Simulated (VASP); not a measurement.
# HfPbS3 (Pm-3m) in VASP: single point with PBE

Aim: the single point of HfPbS3 with PBE.

Program: VASP 6.6.1. These are calculated values, not measurements. Logs are shortened: lines on timing, memory, paths and dates and some standing lists are left out, and cuts for length are marked.

**1. The cell of the first run**

The structure is cubic, space group Pm-3m (No. 221). The conventional cell has a = 4.995 Å, b = 4.995 Å, c = 4.995 Å, α = 90.00°, β = 90.00°, γ = 90.00°. Around Pb (site symmetry m-3m) lie 12 S at 3.53 Å. Around Hf (site symmetry m-3m) lie 6 S at 2.50 Å. S (site symmetry 4/mmm) has 2 Hf at 2.50 Å as nearest neighbours.

The cell was built by a generator and needn't be a form met in nature.

**2. Single point, PBE (strain hydro of +0.005)**

Contents of INCAR:

```
SYSTEM = HfPbS3
PREC = Accurate
ENCUT = 520
EDIFF = 1E-7
ISMEAR = 0
SIGMA = 0.01
LREAL = .FALSE.
LASPH = .TRUE.
NELM = 100
ALGO = Normal
ISIF = 2
LWAVE = .FALSE.
LCHARG = .FALSE.
GGA = PE
NBANDS = 29
```

Contents of KPOINTS:

```
Automatic mesh
0
G
  4 4 4
  0 0 0
```

Contents of POSCAR:

```
HfPbS3
1.0
    4.9949060730      0.0000000000      0.0000000000
    0.0000000000      4.9949060730      0.0000000000
    0.0000000000      0.0000000000      4.9949060730
Pb Hf S
1 1 3
Direct
    0.0000000000      0.0000000000      0.0000000000
    0.5000000000      0.5000000000      0.5000000000
    0.5000000000      0.5000000000      0.0000000000
    0.5000000000      0.0000000000      0.5000000000
    0.0000000000      0.5000000000      0.5000000000
```

Potentials or basis: VASP PAW PBE potentials, release 64 (Pb_d, Hf_pv, S).

The run is started by

```sh
$ cat potpaw_PBE.64/Pb_d/POTCAR potpaw_PBE.64/Hf_pv/POTCAR potpaw_PBE.64/S/POTCAR > POTCAR
$ mpirun -np 1 vasp_std > vasp.out
```

OUTCAR:

```text
SYSTEM = HfPbS3
   PREC = Accurate
   ENCUT = 520
   EDIFF = 1E-7
   ISMEAR = 0
   LREAL = .FALSE.
   LASPH = .TRUE.
   NELM = 100
   ISIF = 2
   GGA = PE

 ion  position               nearest neighbor table
   1  0.000  0.000  0.000-
   2  0.500  0.500  0.500-   3 2.50   4 2.50   5 2.50   3 2.50   4 2.50   5 2.50
   3  0.500  0.500  0.000-   2 2.50   2 2.50
   4  0.500  0.000  0.500-   2 2.50   2 2.50
   5  0.000  0.500  0.500-   2 2.50   2 2.50

  LATTYP: Found a simple cubic cell.
 ALAT       =     4.9949060730

  Lattice vectors:

 A1 = (   4.9949060730,   0.0000000000,   0.0000000000)
 A2 = (   0.0000000000,   4.9949060730,   0.0000000000)
 A3 = (   0.0000000000,   0.0000000000,   4.9949060730)

Analysis of symmetry for initial positions (statically):
=====================================================================
 Subroutine PRICEL returns:
 Original cell was already a primitive cell.

 Routine SETGRP: Setting up the symmetry group for a
 simple cubic supercell.

 Subroutine GETGRP returns: Found 48 space group operations
 (whereof 48 operations were pure point group operations)
 out of a pool of 48 trial point group operations.

The static configuration has the point symmetry O_h .

Analysis of symmetry for dynamics (positions and initial velocities):
=====================================================================
 Subroutine PRICEL returns:
 Original cell was already a primitive cell.

 Routine SETGRP: Setting up the symmetry group for a
 simple cubic supercell.

 Subroutine GETGRP returns: Found 48 space group operations
 (whereof 48 operations were pure point group operations)
 out of a pool of 48 trial point group operations.

The dynamic configuration has the point symmetry O_h .

 Subroutine INISYM returns: Found 48 space group operations
 (whereof 48 operations are pure point group operations),
 and found     1 'primitive' translations

----------------------------------------------------------------------------------------

                                     Primitive cell

  volume of cell :     124.6183

  direct lattice vectors                    reciprocal lattice vectors
     4.994906073  0.000000000  0.000000000     0.200203965  0.000000000  0.000000000
     0.000000000  4.994906073  0.000000000     0.000000000  0.200203965  0.000000000
     0.000000000  0.000000000  4.994906073     0.000000000  0.000000000  0.200203965

  length of vectors
     4.994906073  4.994906073  4.994906073     0.200203965  0.200203965  0.200203965

  position of ions in fractional coordinates (direct lattice)
     0.000000000  0.000000000  0.000000000
     0.500000000  0.500000000  0.500000000
     0.500000000  0.500000000  0.000000000
     0.500000000  0.000000000  0.500000000
     0.000000000  0.500000000  0.500000000

  ion indices of the primitive-cell ions
   primitive index   ion index
                 1           1
                 2           2
                 3           3
                 4           4
                 5           5

----------------------------------------------------------------------------------------

 KPOINTS: Automatic mesh

Automatic generation of k-mesh.
 Grid dimensions read from file:
 generate k-points for:    4    4    4

 Generating k-lattice:

  Cartesian coordinates                     Fractional coordinates (reciprocal lattice)
     0.050050991  0.000000000  0.000000000     0.250000000  0.000000000  0.000000000
     0.000000000  0.050050991  0.000000000     0.000000000  0.250000000  0.000000000
     0.000000000  0.000000000  0.050050991     0.000000000  0.000000000  0.250000000

  Length of vectors
     0.050050991  0.050050991  0.050050991

  Shift w.r.t. Gamma in fractional coordinates (k-lattice)
     0.000000000  0.000000000  0.000000000

 Subroutine IBZKPT returns following result:
 ===========================================

 Found     10 irreducible k-points:

 Following reciprocal coordinates:
            Coordinates               Weight
  0.000000  0.000000  0.000000      1.000000
  0.250000  0.000000  0.000000      6.000000
  0.500000  0.000000  0.000000      3.000000
  0.250000  0.250000  0.000000     12.000000
  0.500000  0.250000  0.000000     12.000000
  0.500000  0.500000  0.000000      3.000000
  0.250000  0.250000  0.250000      8.000000
  0.500000  0.250000  0.250000     12.000000
  0.500000  0.500000  0.250000      6.000000
  0.500000  0.500000  0.500000      1.000000
   k-points           NKPTS =     10   k-points in BZ     NKDIM =     10   number of bands    NBANDS=     29
   number of dos      NEDOS =    301   number of ions     NIONS =      5
   total plane-waves  NPLWV =  64000
   dimension x,y,z NGX =    40 NGY =   40 NGZ =   40
   dimension x,y,z NGXF=    80 NGYF=   80 NGZF=   80
   ions per type =               1   1   3
   NGX,Y,Z   is equivalent  to a cutoff of  13.31, 13.31, 13.31 a.u.
   NGXF,Y,Z  is equivalent  to a cutoff of  26.63, 26.63, 26.63 a.u.
 SYSTEM =  HfPbS3
   PREC   = accura    normal or accurate (medium, high low for compatibility)
   ISTART =      0    job   : 0-new  1-cont  2-samecut
   ICHARG =      2    charge: 1-file 2-atom 10-const
   ISPIN  =      1    spin polarized calculation?
   LNONCOLLINEAR =      F non collinear calculations
   LSORBIT =      F    spin-orbit coupling
   LASPH  =      T    aspherical Exc in radial PAW
   ENCUT  =  520.0 eV  38.22 Ry    6.18 a.u.   9.29  9.29  9.29*2*pi/ulx,y,z
   NELM   =    100;   NELMIN=  2; NELMDL= -5     # of ELM steps
   EDIFF  = 0.1E-06   stopping-criterion for ELM
   LREAL  =      F    real-space projection
   EDIFFG = 0.1E-05   stopping-criterion for IOM
   NSW    =      0    number of steps for IOM
   IBRION =     -1    ionic relax: 0-MD 1-quasi-New 2-CG
   NFREE  =      0    steps in history (QN), initial steepest desc. (CG)
   ISIF   =      2    stress and relaxation
   ISYM   =      2    0-nonsym 1-usesym 2-fastsym
   POTIM  = 0.5000    time-step for ionic-motion
   TEBEG  =    0.0;   TEEND  =   0.0 temperature during run
   PSTRESS=    0.0 pullay stress
   NELECT =      42.0000    total number of electrons
   NUPDOWN=      -1.0000    fix difference up-down
   EMIN   =  10.00;   EMAX   =-10.00  energy-range for DOS
   EFERMI =   0.00;   METHOD = LEGACY
   ISMEAR =     0;   SIGMA  =   0.01  broadening in eV -4-tet -1-fermi 0-gaus
   EFERMI_NEDOS =   21; number of points for ismear=-14 and -15
   IALGO  =     38    algorithm
   IMIX   =      4    mixing-type and parameters
     AMIX     =   0.40;   BMIX     =  1.00
     AMIX_MAG =   1.60;   BMIX_MAG =  1.00
  volume/ion in A,a.u.               =      24.92       168.19
  Fermi-wavevector in a.u.,A,eV,Ry     =   1.139280  2.152928 17.659814  1.297960
  Thomas-Fermi vector in A             =   2.275984
   LORBIT       =      0    0 simple, 1 ext, 2 COOP (PROOUT), +10 PAW based schemes
   GGA     = PE    functional components
   LHFCALC =     F    Hartree Fock is set to
   AEXX    =    0.0000 exact exchange contribution
   IVDW    =     0    specifies the selected vdW correction
   LEPSILON=     F    determine dielectric tensor
   LRPA    =     F    only Hartree local field effects (RPA)
 non-spin polarized calculation
 Gauss-broadening in eV      SIGMA  =   0.01
  energy-cutoff  :      520.00
  volume of cell :      124.62
 maximum number of plane-waves:      3407
 NGX is ok and might be reduce to    40
   NGX = 19   NGY = 19   NGZ = 19

 number of electron      42.0000003 magnetization

 Free energy of the ion-electron system (eV)
  ---------------------------------------------------
  ext. energy  EPLUGINS =         0.00000000
  ---------------------------------------------------
  free energy    TOTEN  =       -30.45996375 eV

  energy without entropy =      -30.45996375  energy(sigma->0) =      -30.45996375

 E-fermi :   4.3162     XC(G=0):  -9.5468

 val. band max:        4.2666765259   @ k =   0.5000   0.5000   0.5000
 cond. band min:       4.9740018401   @ k =   0.5000   0.0000   0.0000
 fundamental gap:      0.7073253143
 Fermi energy:         4.3162198390

 k-point     1 :       0.0000    0.0000    0.0000
  band No.  band energies     occupation
      1     -26.8389      2.00000
      2     -26.8389      2.00000
      3     -26.8389      2.00000
      4     -13.4831      2.00000
      5     -13.4831      2.00000
      6     -13.4730      2.00000
[... 21 lines left out ...]
     28       7.5391      0.00000
     29       7.5391      0.00000

 k-point     2 :       0.2500    0.0000    0.0000
  band No.  band energies     occupation
      1     -26.8442      2.00000
      2     -26.8388      2.00000
      3     -26.8388      2.00000
      4     -13.4823      2.00000
      5     -13.4799      2.00000
      6     -13.4741      2.00000
[... 21 lines left out ...]
     28       7.5664      0.00000
     29       8.2904      0.00000

 k-point     3 :       0.5000    0.0000    0.0000
  band No.  band energies     occupation
      1     -26.8494      2.00000
      2     -26.8387      2.00000
      3     -26.8387      2.00000
      4     -13.4816      2.00000
      5     -13.4768      2.00000
      6     -13.4753      2.00000
[... 21 lines left out ...]
     28       7.5966      0.00000
     29       8.3953      0.00000

 k-point     4 :       0.2500    0.2500    0.0000
  band No.  band energies     occupation
      1     -26.8441      2.00000
      2     -26.8440      2.00000
      3     -26.8387      2.00000
      4     -13.4806      2.00000
      5     -13.4780      2.00000
      6     -13.4760      2.00000
[... 149 lines left out ...]
     28       9.7554      0.00000
     29      10.4899      0.00000

 k-point     9 :       0.5000    0.5000    0.2500
  band No.  band energies     occupation
      1     -26.8490      2.00000
      2     -26.8490      2.00000
      3     -26.8437      2.00000
      4     -13.4801      2.00000
      5     -13.4774      2.00000
      6     -13.4774      2.00000
[... 21 lines left out ...]
     28       9.8111      0.00000
     29      11.3918      0.00000

 k-point    10 :       0.5000    0.5000    0.5000
  band No.  band energies     occupation
      1     -26.8489      2.00000
      2     -26.8489      2.00000
      3     -26.8489      2.00000
      4     -13.4797      2.00000
      5     -13.4797      2.00000
      6     -13.4797      2.00000
[... 21 lines left out ...]
     28      10.3397      0.00000
     29      10.3397      0.00000

------------------------ aborting loop because EDIFF is reached ----------------------------------------

  FORCE on cell =-STRESS in cart. coord.  units (eV):
  Direction    XX          YY          ZZ          XY          YZ          ZX
  --------------------------------------------------------------------------------------
  -------------------------------------------------------------------------------------
  Total       -1.0995105     -1.0995105     -1.0995105      0.0000000      0.0000000     -0.0000000
  in kB      -14.1360474    -14.1360474    -14.1360474      0.0000000      0.0000000     -0.0000000
  external PRESSURE =     -14.1360474 kB  Pullay stress =       0.0000000 kB

 VOLUME and BASIS-vectors are now :
 -----------------------------------------------------------------------------
  energy-cutoff  :      520.00
  volume of cell :      124.62
      direct lattice vectors                 reciprocal lattice vectors
     4.994906073  0.000000000  0.000000000     0.200203965  0.000000000  0.000000000
     0.000000000  4.994906073  0.000000000     0.000000000  0.200203965  0.000000000
     0.000000000  0.000000000  4.994906073     0.000000000  0.000000000  0.200203965

 POSITION                                       TOTAL-FORCE (eV/Angst)
 -----------------------------------------------------------------------------------
      0.00000      0.00000      0.00000         0.000000      0.000000      0.000000
      2.49745      2.49745      2.49745         0.000000      0.000000      0.000000
      2.49745      2.49745      0.00000         0.000000      0.000000      0.000000
      2.49745      0.00000      2.49745         0.000000      0.000000      0.000000
      0.00000      2.49745      2.49745         0.000000      0.000000      0.000000
 -----------------------------------------------------------------------------------
    total drift:                                0.000000      0.000000     -0.000000

  FREE ENERGIE OF THE ION-ELECTRON SYSTEM (eV)
  ---------------------------------------------------
  free  energy   TOTEN  =       -30.4599637545 eV

  energy  without entropy=      -30.4599637545  energy(sigma->0) =      -30.45996375
```

It took 34 s on 1 thread of Intel Xeon Platinum 8488C (Sapphire Rapids), shared host; peak memory 0.25 GiB.

Results:

```yaml
Free_energy: -30.4600 eV
Pressure: -1.4 GPa
Band_gap_on_the_k_mesh: 0.71 eV, indirect (least direct gap 0.98 eV)
```

Levels at points of the mesh, in eV from the valence-band top:
| k point | band 19 | band 20 | band 21 | band 22 | band 23 | band 24 |
| --- | --- | --- | --- | --- | --- | --- |
| (0.00, 0.00, 0.00) | -0.85 | -0.85 | -0.85 | 0.82 | 0.82 | 0.82 |
| (0.50, 0.00, 0.00) | -1.39 | -0.76 | -0.76 | 0.71 | 0.89 | 2.20 |
| (0.50, 0.50, 0.00) | -2.50 | -2.25 | -0.01 | 0.98 | 2.61 | 2.61 |
| (0.50, 0.50, 0.50) | 0.00 | 0.00 | 0.00 | 2.46 | 2.46 | 2.46 |

Caveat: spin-orbit coupling is left out, which as a rule narrows the gap of such compounds by several tenths of an eV. A k mesh can miss the band edges.
